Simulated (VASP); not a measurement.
# CeTe (Fm-3m) in VASP: further runs

One crystal, CeTe, is run at these levels: PBE+U; tasks: single point.

All numbers are computed with VASP 6.6.1; they aren't measurements. Logs are shortened: lines on timing, memory, paths and dates and some standing lists are left out, and cuts for length are marked.

### 1 Starting point

The structure is cubic, space group Fm-3m (No. 225). The conventional cell has a = 6.346 Å, b = 6.346 Å, c = 6.346 Å, α = 90.00°, β = 90.00°, γ = 90.00°. Around Ce (site symmetry m-3m) lie 6 Te at 3.17 Å. Te (site symmetry m-3m) has 6 Ce at 3.17 Å as nearest neighbours.

The cell comes from a database or a generator and needn't be the stable form of this composition.

### 2 Single point, PBE+U, collinear spin, typed start

INCAR reads:

```
  PREC = Accurate
  ENCUT = 520
  EDIFF = 1E-7
  ISMEAR = 0
  SIGMA = 0.05
  LREAL = False
  LASPH = True
  NELM = 150
  ALGO = Normal
  ISIF = 2
  LWAVE = False
  LCHARG = False
  ISPIN = 2
  MAGMOM = 1 0
  LORBIT = 11
  LMAXMIX = 6
  LDAU = True
  LDAUTYPE = 2
  LDAUL = 3 -1
  LDAUU = 1 0
  LDAUJ = 0 0
  LDAUPRINT = 1
  GGA = PE
  NBANDS = 20
```

KPOINTS reads:

```
regular mesh
0
Gamma
  5 5 5
```

POSCAR reads:

```
CeTe
1.0
    0.0000000000      3.1729987200      3.1729987200
    3.1729987200      0.0000000000      3.1729987200
    3.1729987200      3.1729987200      0.0000000000
Ce Te
1 1
Direct
    0.5000000000      0.5000000000      0.5000000000
    0.0000000000      0.0000000000      0.0000000000
```

Potentials or basis: VASP PAW PBE potentials, release 64 (Ce, Te).

Started as:

```
cat potpaw_PBE.64/Ce/POTCAR potpaw_PBE.64/Te/POTCAR > POTCAR
mpirun -np 1 vasp_std > vasp.out
```

OUTCAR:

```text
PREC = Accurate
   ENCUT = 520
   EDIFF = 1E-7
   ISMEAR = 0
   LREAL = False
   LASPH = True
   NELM = 150
   ISIF = 2
   ISPIN = 2
   LORBIT = 11
   GGA = PE

 ion  position               nearest neighbor table
   1  0.500  0.500  0.500-   2 3.17   2 3.17   2 3.17   2 3.17   2 3.17   2 3.17
   2  0.000  0.000  0.000-   1 3.17   1 3.17   1 3.17   1 3.17   1 3.17   1 3.17

  LATTYP: Found a face centered cubic cell.
 ALAT       =     6.3459974400

  Lattice vectors:

 A1 = (   0.0000000000,   3.1729987200,   3.1729987200)
 A2 = (   3.1729987200,   0.0000000000,   3.1729987200)
 A3 = (   3.1729987200,   3.1729987200,   0.0000000000)

Analysis of symmetry for initial positions (statically):
=====================================================================
 Subroutine PRICEL returns:
 Original cell was already a primitive cell.

 Routine SETGRP: Setting up the symmetry group for a
 face centered cubic supercell.

 Subroutine GETGRP returns: Found 48 space group operations
 (whereof 48 operations were pure point group operations)
 out of a pool of 48 trial point group operations.

The static configuration has the point symmetry O_h .

Analysis of symmetry for dynamics (positions and initial velocities):
=====================================================================
 Subroutine PRICEL returns:
 Original cell was already a primitive cell.

 Routine SETGRP: Setting up the symmetry group for a
 face centered cubic supercell.

 Subroutine GETGRP returns: Found 48 space group operations
 (whereof 48 operations were pure point group operations)
 out of a pool of 48 trial point group operations.

The dynamic configuration has the point symmetry O_h .

Analysis of structural, dynamic, and magnetic symmetry:
=====================================================================
 Subroutine PRICEL returns:
 Original cell was already a primitive cell.

 Routine SETGRP: Setting up the symmetry group for a
 face centered cubic supercell.

 Subroutine GETGRP returns: Found 48 space group operations
 (whereof 48 operations were pure point group operations)
 out of a pool of 48 trial point group operations.

The overall configuration has the point symmetry O_h .

 Subroutine INISYM returns: Found 48 space group operations
 (whereof 48 operations are pure point group operations),
 and found     1 'primitive' translations

----------------------------------------------------------------------------------------

                                     Primitive cell

  volume of cell :      63.8910

  direct lattice vectors                    reciprocal lattice vectors
     0.000000000  3.172998720  3.172998720    -0.157579641  0.157579641  0.157579641
     3.172998720  0.000000000  3.172998720     0.157579641 -0.157579641  0.157579641
     3.172998720  3.172998720  0.000000000     0.157579641  0.157579641 -0.157579641

  length of vectors
     4.487297823  4.487297823  4.487297823     0.272935945  0.272935945  0.272935945

  position of ions in fractional coordinates (direct lattice)
[... 115 lines left out ...]
  0.1504  0.0000  0.1322  0.0000 -0.0000  0.0000  0.0000
 -0.0000  0.0000  0.0000  0.3264  0.0000  0.0000 -0.0000
 -0.0000 -0.0000 -0.0000  0.0000  0.1322 -0.0000 -0.1504
  0.0000 -0.0000  0.0000  0.0000 -0.0000  0.0156  0.0000
  0.0000 -0.0000  0.0000 -0.0000 -0.1504  0.0000  0.2099

spin component  2

  0.0126  0.0000  0.0037 -0.0000 -0.0000 -0.0000  0.0000
  0.0000  0.0068 -0.0000  0.0000  0.0000 -0.0000  0.0000
  0.0037 -0.0000  0.0107 -0.0000  0.0000  0.0000 -0.0000
 -0.0000  0.0000 -0.0000  0.0154  0.0000 -0.0000 -0.0000
 -0.0000  0.0000  0.0000  0.0000  0.0107  0.0000 -0.0037
 -0.0000 -0.0000  0.0000 -0.0000  0.0000  0.0079  0.0000
  0.0000  0.0000 -0.0000 -0.0000 -0.0037  0.0000  0.0126

 occupancies and eigenvectors

  o =  0.0068  v =  0.0000  0.0000  0.0000  0.0000  0.0000  0.0000  0.0000 -0.0000 -1.0000  0.0000  0.0000  0.0000 -0.0000 -0.0000      0.0000  0.0000  0.0000  0.0000  0.0000  0.0000  0.0000  0.0000  0.0000  0.0000  0.0000  0.0000  0.0000  0.0000
  o =  0.0079  v =  0.0000  0.0000  0.0000  0.0000  0.0000  0.0000  0.0000  0.0007 -0.0000 -0.0009  0.0000  0.0002  1.0000  0.0002      0.0000  0.0000  0.0000  0.0000  0.0000  0.0000  0.0000  0.0000  0.0000  0.0000  0.0000  0.0000  0.0000  0.0000
  o =  0.0079  v =  0.0000  0.0000  0.0000  0.0000  0.0000  0.0000  0.0000  0.6124 -0.0000 -0.7906 -0.0000  0.0043 -0.0011  0.0034      0.0000  0.0000  0.0000  0.0000  0.0000  0.0000  0.0000  0.0000  0.0000  0.0000  0.0000  0.0000  0.0000  0.0000
  o =  0.0079  v =  0.0000  0.0000  0.0000  0.0000  0.0000  0.0000  0.0000 -0.0034 -0.0000  0.0043 -0.0000  0.7906 -0.0003  0.6124      0.0000  0.0000  0.0000  0.0000  0.0000  0.0000  0.0000  0.0000  0.0000  0.0000  0.0000  0.0000  0.0000  0.0000
  o =  0.0154  v =  0.0000  0.0000  0.0000  0.0000  0.0000  0.0000  0.0000 -0.7367 -0.0000 -0.5707 -0.0015 -0.2221  0.0000  0.2868      0.0000  0.0000  0.0000  0.0000  0.0000  0.0000  0.0000  0.0000  0.0000  0.0000  0.0000  0.0000  0.0000  0.0000
  o =  0.0154  v =  0.0000  0.0000  0.0000  0.0000  0.0000  0.0000  0.0000  0.2868 -0.0000  0.2221  0.0055 -0.5707  0.0000  0.7367      0.0000  0.0000  0.0000  0.0000  0.0000  0.0000  0.0000  0.0000  0.0000  0.0000  0.0000  0.0000  0.0000  0.0000
  o =  0.0154  v =  0.0000  0.0000  0.0000  0.0000  0.0000  0.0000  0.0000 -0.0027  0.0000 -0.0021  1.0000  0.0028 -0.0000 -0.0037      0.0000  0.0000  0.0000  0.0000  0.0000  0.0000  0.0000  0.0000  0.0000  0.0000  0.0000  0.0000  0.0000  0.0000
  o =  0.0156  v =  0.0000 -0.0000 -0.0000  0.0000 -0.0004 -1.0000 -0.0003  0.0000  0.0000  0.0000  0.0000  0.0000  0.0000  0.0000      0.0000  0.0000  0.0000  0.0000  0.0000  0.0000  0.0000  0.0000  0.0000  0.0000  0.0000  0.0000  0.0000  0.0000
  o =  0.0156  v =  0.0000  0.0000 -0.0000  0.0000  0.7906 -0.0006  0.6124  0.0000  0.0000  0.0000  0.0000  0.0000  0.0000  0.0000      0.0000  0.0000  0.0000  0.0000  0.0000  0.0000  0.0000  0.0000  0.0000  0.0000  0.0000  0.0000  0.0000  0.0000
  o =  0.0156  v =  0.6124  0.0000 -0.7906  0.0000  0.0000 -0.0000 -0.0000  0.0000  0.0000  0.0000  0.0000  0.0000  0.0000  0.0000      0.0000  0.0000  0.0000  0.0000  0.0000  0.0000  0.0000  0.0000  0.0000  0.0000  0.0000  0.0000  0.0000  0.0000
  o =  0.0482  v =  0.0000  1.0000  0.0000  0.0000 -0.0000 -0.0000 -0.0000  0.0000  0.0000  0.0000  0.0000  0.0000  0.0000  0.0000      0.0000  0.0000  0.0000  0.0000  0.0000  0.0000  0.0000  0.0000  0.0000  0.0000  0.0000  0.0000  0.0000  0.0000
  o =  0.3264  v =  0.0000  0.0000  0.0000  0.0123  0.6123 -0.0000 -0.7905  0.0000  0.0000  0.0000  0.0000  0.0000  0.0000  0.0000      0.0000  0.0000  0.0000  0.0000  0.0000  0.0000  0.0000  0.0000  0.0000  0.0000  0.0000  0.0000  0.0000  0.0000
  o =  0.3264  v =  0.0000  0.0000  0.0000 -0.9999  0.0075 -0.0000 -0.0097  0.0000  0.0000  0.0000  0.0000  0.0000  0.0000  0.0000      0.0000  0.0000  0.0000  0.0000  0.0000  0.0000  0.0000  0.0000  0.0000  0.0000  0.0000  0.0000  0.0000  0.0000
  o =  0.3264  v = -0.7906  0.0000 -0.6124  0.0000  0.0000 -0.0000 -0.0000  0.0000  0.0000  0.0000  0.0000  0.0000  0.0000  0.0000      0.0000  0.0000  0.0000  0.0000  0.0000  0.0000  0.0000  0.0000  0.0000  0.0000  0.0000  0.0000  0.0000  0.0000

 number of electron      18.0000000 magnetization       1.2303058

 Free energy of the ion-electron system (eV)
  ---------------------------------------------------
  ext. energy  EPLUGINS =         0.00000000
  ---------------------------------------------------
  free energy    TOTEN  =       -11.36488062 eV

  energy without entropy =      -11.35309114  energy(sigma->0) =      -11.35898588

 E-fermi :   7.9030     XC(G=0):  -9.8238

 val. band max:        7.8922963962   @ k =   0.4000   0.4000   0.0000
 cond. band min:       7.9186778768   @ k =   0.4000   0.2000   0.0000
 fundamental gap:      0.0263814807
 Fermi energy:         7.9030286376

 spin component 1

 k-point     1 :       0.0000    0.0000    0.0000
  band No.  band energies     occupation
      1     -27.5072      1.00000
      2     -10.2787      1.00000
      3     -10.2787      1.00000
      4     -10.2787      1.00000
      5      -4.5422      1.00000
      6       5.5196      1.00000
[... 206 lines left out ...]
      6       3.5168      1.00000
[... 12 lines left out ...]
     19      10.7945      0.00000
     20      11.6054      0.00000
 Fermi energy:         7.9030286376

 spin component 2

 k-point     1 :       0.0000    0.0000    0.0000
  band No.  band energies     occupation
      1     -26.9970      1.00000
      2      -9.8610      1.00000
      3      -9.8610      1.00000
      4      -9.8610      1.00000
      5      -4.5190      1.00000
      6       5.6611      1.00000
[... 219 lines left out ...]
     19      11.0670      0.00000
     20      11.8960      0.00000

------------------------ aborting loop because EDIFF is reached ----------------------------------------

  FORCE on cell =-STRESS in cart. coord.  units (eV):
  Direction    XX          YY          ZZ          XY          YZ          ZX
  --------------------------------------------------------------------------------------
  -------------------------------------------------------------------------------------
  Total        0.2772316      0.2772316      0.2772316     -0.0000000      0.0000000     -0.0000000
  in kB        6.9520612      6.9520612      6.9520612     -0.0000000      0.0000000     -0.0000000
  external PRESSURE =       6.9520612 kB  Pullay stress =       0.0000000 kB

 VOLUME and BASIS-vectors are now :
 -----------------------------------------------------------------------------
  energy-cutoff  :      520.00
  volume of cell :       63.89
      direct lattice vectors                 reciprocal lattice vectors
     0.000000000  3.172998720  3.172998720    -0.157579641  0.157579641  0.157579641
     3.172998720  0.000000000  3.172998720     0.157579641 -0.157579641  0.157579641
     3.172998720  3.172998720  0.000000000     0.157579641  0.157579641 -0.157579641

 POSITION                                       TOTAL-FORCE (eV/Angst)
 -----------------------------------------------------------------------------------
      3.17300      3.17300      3.17300         0.000000      0.000000     -0.000000
      0.00000      0.00000      0.00000         0.000000     -0.000000      0.000000
 -----------------------------------------------------------------------------------
    total drift:                                0.000000      0.000000      0.000000

  FREE ENERGIE OF THE ION-ELECTRON SYSTEM (eV)
  ---------------------------------------------------
  free  energy   TOTEN  =       -11.3648806244 eV

  energy  without entropy=      -11.3530911357  energy(sigma->0) =      -11.35898588

 total charge

# of ion       s       p       d       f       tot
--------------------------------------------------
    1        2.034   5.697   0.757   1.146   9.634
    2        1.341   2.122   0.040   0.000   3.504
--------------------------------------------------
tot          3.375   7.819   0.798   1.146  13.138

 magnetization (x)

# of ion       s       p       d       f       tot
--------------------------------------------------
    1       -0.004  -0.004   0.070   0.995   1.057
    2       -0.003  -0.022   0.008   0.000  -0.017
--------------------------------------------------
tot         -0.007  -0.026   0.078   0.995   1.040
```

Run time: 30 s. Hardware: 1 thread of Intel Xeon Platinum 8488C (Sapphire Rapids), shared host; peak memory 0.25 GiB.

What came out:

```yaml
Free_energy: -11.3649 eV
Pressure: 0.7 GPa
Band_gap_on_the_k_mesh: none (metal or under the smearing width)
Net_moment: 1.23 μB per cell
Site_moments: Ce +1.06; Te -0.02 μB
Valence_electrons_inside_the_program's_atomic_spheres: Ce 9.63; Te 3.50
```

Eigenvalues of the final occupation matrices:
| site | spin | trace | eigenvalues |
| --- | --- | --- | --- |
| site 1 f | 1 | 1.07 | 0.02 0.02 0.02 0.05 0.33 0.33 0.33 |
| site 1 f | 2 | 0.08 | 0.01 0.01 0.01 0.01 0.02 0.02 0.02 |

Caveat: the magnetic or orbital state may not be the lowest; spin-orbit coupling is left out, which moves the levels of the heavy elements. The state reached can hang on the start; a lower one may exist.

### 3 Single point, PBE+U, collinear spin, twin_end start

INCAR reads:

```
SYSTEM = CeTe
PREC     = Accurate       ! precision mode
ENCUT    = 520            ! plane-wave cutoff, eV
EDIFF    = 1E-7           ! SCF threshold, eV
ISMEAR   = 0              ! smearing method
SIGMA    = 0.05           ! smearing width, eV
LREAL    = .FALSE.        ! projectors in reciprocal space
LASPH    = .TRUE.         ! aspherical terms in the spheres
NELM     = 150            ! most SCF steps
ALGO     = Fast           ! electronic algorithm
ISIF     = 2              ! what is computed and relaxed
LWAVE    = .FALSE.        ! write WAVECAR
LCHARG   = .FALSE.        ! write CHGCAR
ISPIN    = 2              ! spin polarisation
MAGMOM   = 1.2 -0.01      ! initial moments
LORBIT   = 11             ! projections on sites
LMAXMIX  = 6              ! l up to which the mixer works
LDAU     = .TRUE.         ! DFT+U
LDAUTYPE = 2            
LDAUL    = 3 -1           ! shell
LDAUU    = 1 0            ! U, eV
LDAUJ    = 0 0          
LDAUPRINT= 1            
GGA      = PE             ! functional
NBANDS   = 20             ! bands
```

KPOINTS reads:

```
regular mesh
0
G
  5 5 5
  0 0 0
```

POSCAR is that of step 2.

Potentials or basis: VASP PAW PBE potentials, release 64 (Ce, Te).

Started as:

```
cat potpaw_PBE.64/Ce/POTCAR potpaw_PBE.64/Te/POTCAR > POTCAR
mpirun -np 1 vasp_std > vasp.out
```

Run time: 66 s. Hardware: 1 thread of Intel Xeon Platinum 8488C (Sapphire Rapids), shared host; peak memory 0.25 GiB.

Results (log left out):

| Item | Value |
| --- | --- |
| Free energy | -11.3649 eV |
| Pressure | 0.7 GPa |
| Band gap on the k mesh | none (metal or under the smearing width) |
| Net moment | 1.23 μB per cell |
| Site moments | Ce +1.06; Te -0.02 μB |
| Valence electrons inside the program's atomic spheres | Ce 9.63; Te 3.50 |

Levels at points of the mesh, in eV from the Fermi level:
Spin up:
| k point | band 7 | band 8 | band 9 | band 10 | band 11 | band 12 |
| --- | --- | --- | --- | --- | --- | --- |
| (0.00, 0.00, 0.00) | -2.38 | -2.38 | -0.13 | -0.13 | -0.13 | 0.10 |
Spin down:
```
           k point  band 4  band 5  band 6  band 7  band 8  band 9  band 10  band 11  band 12  band 13
(0.00, 0.00, 0.00)  -17.76  -12.42   -2.24   -2.24   -2.24    0.08     0.08     0.08     0.76     0.79
```

Eigenvalues of the final occupation matrices:
```csv
site,spin,trace,eigenvalues
site 1 f,1,1.07,0.02 0.02 0.02 0.05 0.33 0.33 0.33
site 1 f,2,0.08,0.01 0.01 0.01 0.01 0.02 0.02 0.02
```

Caveat: the magnetic or orbital state may not be the lowest; spin-orbit coupling is left out, which moves the levels of the heavy elements. The state reached can hang on the start; a lower one may exist.
